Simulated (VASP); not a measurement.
# AgI in VASP: single point with PBE

Aim: the single point of AgI with PBE.

Everything below comes from runs of VASP 6.6.1. Logs are shortened: lines on timing, memory, paths and dates and some standing lists are left out, and cuts for length are marked.

## 1. The cell of the first run

The cell holds a slab with vacuum, 4 atoms: a = 4.600 Å, b = 4.600 Å, c = 19.255 Å, α = 90.00°, β = 90.00°, γ = 90.00°.

## 2. Single point, PBE

Contents of INCAR:

```
SYSTEM = AgI
ALGO     = Normal         ! electronic algorithm
EDIFF    = 1E-6           ! SCF threshold, eV
ENCUT    = 520            ! plane-wave cutoff, eV
GGA      = PE             ! functional
ISIF     = 2              ! what is computed and relaxed
ISMEAR   = -1             ! smearing method
LASPH    = .TRUE.         ! aspherical terms in the spheres
LCHARG   = .TRUE.         ! write CHGCAR
LELF     = .TRUE.         ! ELF
LREAL    = .FALSE.        ! projectors in reciprocal space
LVHAR    = .TRUE.       
LWAVE    = .FALSE.        ! write WAVECAR
NBANDS   = 26             ! bands
NELM     = 60             ! most SCF steps
PREC     = Accurate       ! precision mode
SIGMA    = 0.05           ! smearing width, eV
```

Contents of KPOINTS:

```
k-points
0
G
  14 14 1
  0 0 0
```

Contents of POSCAR:

```
AgI
1.0
    4.6000000000      0.0000000000      0.0000000000
    0.0000000000      4.6000000000      0.0000000000
    0.0000000000      0.0000000000     19.2547234906
I Ag
2 2
Direct
    0.5000000000      0.0000000000      0.4066883921
    0.0000000000      0.5000000000      0.5933116079
    0.0000000000      0.0000000000      0.5000000000
    0.5000000000      0.5000000000      0.5000000000
```

Potentials or basis: VASP PAW PBE potentials, release 64 (I, Ag).

The run is started by

```sh
$ cat potpaw_PBE.64/I/POTCAR potpaw_PBE.64/Ag/POTCAR > POTCAR
$ mpirun -np 1 vasp_std > vasp.out
```

OUTCAR:

```text
SYSTEM = AgI
   EDIFF = 1E-6
   ENCUT = 520
   GGA = PE
   ISIF = 2
   ISMEAR = -1
   LASPH = .TRUE.
   LREAL = .FALSE.
   NELM = 60
   PREC = Accurate

 ion  position               nearest neighbor table
   1  0.500  0.000  0.407-   3 2.92   4 2.92   4 2.92   3 2.92
   2  0.000  0.500  0.593-   3 2.92   4 2.92   3 2.92   4 2.92
   3  0.000  0.000  0.500-   1 2.92   2 2.92   2 2.92   1 2.92   4 3.25   4 3.25   4 3.25   4 3.25

   4  0.500  0.500  0.500-   1 2.92   2 2.92   1 2.92   2 2.92   3 3.25   3 3.25   3 3.25   3 3.25

  LATTYP: Found a simple tetragonal cell.
 ALAT       =     4.6000000000
 C/A-ratio  =     4.1858094545

  Lattice vectors:

 A1 = (   4.6000000000,   0.0000000000,   0.0000000000)
 A2 = (   0.0000000000,   4.6000000000,   0.0000000000)
 A3 = (   0.0000000000,   0.0000000000,  19.2547234906)

Analysis of symmetry for initial positions (statically):
=====================================================================
 Subroutine PRICEL returns:
 Original cell was already a primitive cell.

 Routine SETGRP: Setting up the symmetry group for a
 simple tetragonal supercell.

 Subroutine GETGRP returns: Found 16 space group operations
 (whereof  8 operations were pure point group operations)
 out of a pool of 16 trial point group operations.

The static configuration has the point symmetry D_2d.
 The point group associated with its full space group is D_4h.

Analysis of symmetry for dynamics (positions and initial velocities):
=====================================================================
 Subroutine PRICEL returns:
 Original cell was already a primitive cell.

 Routine SETGRP: Setting up the symmetry group for a
 simple tetragonal supercell.

 Subroutine GETGRP returns: Found 16 space group operations
 (whereof  8 operations were pure point group operations)
 out of a pool of 16 trial point group operations.

The dynamic configuration has the point symmetry D_2d.
 The point group associated with its full space group is D_4h.

 Subroutine INISYM returns: Found 16 space group operations
 (whereof  8 operations are pure point group operations),
 and found     1 'primitive' translations

----------------------------------------------------------------------------------------

                                     Primitive cell

  volume of cell :     407.4299

  direct lattice vectors                    reciprocal lattice vectors
     4.600000000  0.000000000  0.000000000     0.217391304  0.000000000  0.000000000
[... 91 lines left out ...]
   LREAL  =      F    real-space projection
   EDIFFG = 0.1E-04   stopping-criterion for IOM
   NSW    =      0    number of steps for IOM
   IBRION =     -1    ionic relax: 0-MD 1-quasi-New 2-CG
   NFREE  =      0    steps in history (QN), initial steepest desc. (CG)
   ISIF   =      2    stress and relaxation
   ISYM   =      2    0-nonsym 1-usesym 2-fastsym
   POTIM  = 0.5000    time-step for ionic-motion
   TEBEG  =    0.0;   TEEND  =   0.0 temperature during run
   PSTRESS=    0.0 pullay stress
   NELECT =      36.0000    total number of electrons
   NUPDOWN=      -1.0000    fix difference up-down
   EMIN   =  10.00;   EMAX   =-10.00  energy-range for DOS
   EFERMI =   0.00;   METHOD = LEGACY
   ISMEAR =    -1;   SIGMA  =   0.05  broadening in eV -4-tet -1-fermi 0-gaus
   EFERMI_NEDOS =   21; number of points for ismear=-14 and -15
   IALGO  =     38    algorithm
   IMIX   =      4    mixing-type and parameters
     AMIX     =   0.40;   BMIX     =  1.00
     AMIX_MAG =   1.60;   BMIX_MAG =  1.00
  volume/ion in A,a.u.               =     101.86       687.37
  Fermi-wavevector in a.u.,A,eV,Ry     =   0.729163  1.377918  7.233930  0.531679
  Thomas-Fermi vector in A             =   1.820817
   LORBIT       =      0    0 simple, 1 ext, 2 COOP (PROOUT), +10 PAW based schemes
   GGA     = PE    functional components
   LHFCALC =     F    Hartree Fock is set to
   AEXX    =    0.0000 exact exchange contribution
   IVDW    =     0    specifies the selected vdW correction
   LEPSILON=     F    determine dielectric tensor
   LRPA    =     F    only Hartree local field effects (RPA)
 non-spin polarized calculation
  energy-cutoff  :      520.00
  volume of cell :      407.43
 maximum number of plane-waves:     11021
 NGX is ok and might be reduce to    36
   NGX = 17   NGY = 17   NGZ = 71

 number of electron      35.9999993 magnetization

 Free energy of the ion-electron system (eV)
  ---------------------------------------------------
  ext. energy  EPLUGINS =         0.00000000
  ---------------------------------------------------
  free energy    TOTEN  =        -9.48073004 eV

  energy without entropy =       -9.48073004  energy(sigma->0) =       -9.48073004

 E-fermi :  -1.8387     XC(G=0):  -3.4091

 val. band max:       -2.9318381578   @ k =   0.0000   0.0000   0.0000
 cond. band min:      -0.7135998503   @ k =   0.0000   0.0000   0.0000
 fundamental gap:      2.2182383075
 Fermi energy:        -1.8386545234

 k-point     1 :       0.0000    0.0000    0.0000
  band No.  band energies     occupation
      1     -15.0614      2.00000
      2     -14.8572      2.00000
      3      -7.0587      2.00000
      4      -6.8947      2.00000
      5      -6.7202      2.00000
      6      -6.7202      2.00000
[... 685 lines left out ...]
     25       3.8957      0.00000
     26       4.3242      0.00000

 [... further k-points ...]

------------------------ aborting loop because EDIFF is reached ----------------------------------------

  FORCE on cell =-STRESS in cart. coord.  units (eV):
  Direction    XX          YY          ZZ          XY          YZ          ZX
  --------------------------------------------------------------------------------------
  -------------------------------------------------------------------------------------
  Total       -0.3005824     -0.3005824     -0.0450239      0.0000000      0.0000000      0.0000000
  in kB       -1.1820100     -1.1820100     -0.1770520      0.0000000      0.0000000      0.0000000
  external PRESSURE =      -0.8470240 kB  Pullay stress =       0.0000000 kB

 VOLUME and BASIS-vectors are now :
 -----------------------------------------------------------------------------
  energy-cutoff  :      520.00
  volume of cell :      407.43
      direct lattice vectors                 reciprocal lattice vectors
     4.600000000  0.000000000  0.000000000     0.217391304  0.000000000  0.000000000
     0.000000000  4.600000000  0.000000000     0.000000000  0.217391304  0.000000000
     0.000000000  0.000000000 19.254723491     0.000000000  0.000000000  0.051935308

 POSITION                                       TOTAL-FORCE (eV/Angst)
 -----------------------------------------------------------------------------------
      2.30000      0.00000      7.83067        -0.000000     -0.000000      0.009933
      0.00000      2.30000     11.42405         0.000000      0.000000     -0.009933
      0.00000      0.00000      9.62736         0.000000     -0.000000      0.000000
      2.30000      2.30000      9.62736        -0.000000      0.000000      0.000000
 -----------------------------------------------------------------------------------
    total drift:                                0.000000     -0.000000      0.000000

  FREE ENERGIE OF THE ION-ELECTRON SYSTEM (eV)
  ---------------------------------------------------
  free  energy   TOTEN  =        -9.4807300389 eV

  energy  without entropy=       -9.4807300388  energy(sigma->0) =       -9.48073004
```

It took 4.4 min on 1 thread of AMD EPYC 7R13 (Zen 3), shared host; peak memory 0.63 GiB.

What came out:

```
Free energy            : -9.4807 eV
Largest force          : 0.010 eV/Å
Band gap on the k mesh : 2.22 eV
```

Forces in eV/Å, atoms in the order of the input:
```
I    0.000  0.000  0.010
I    0.000  0.000 -0.010
Ag   0.000  0.000  0.000
Ag   0.000  0.000  0.000
```

Caveat: spin-orbit coupling is left out, which moves the levels of the heavy elements.
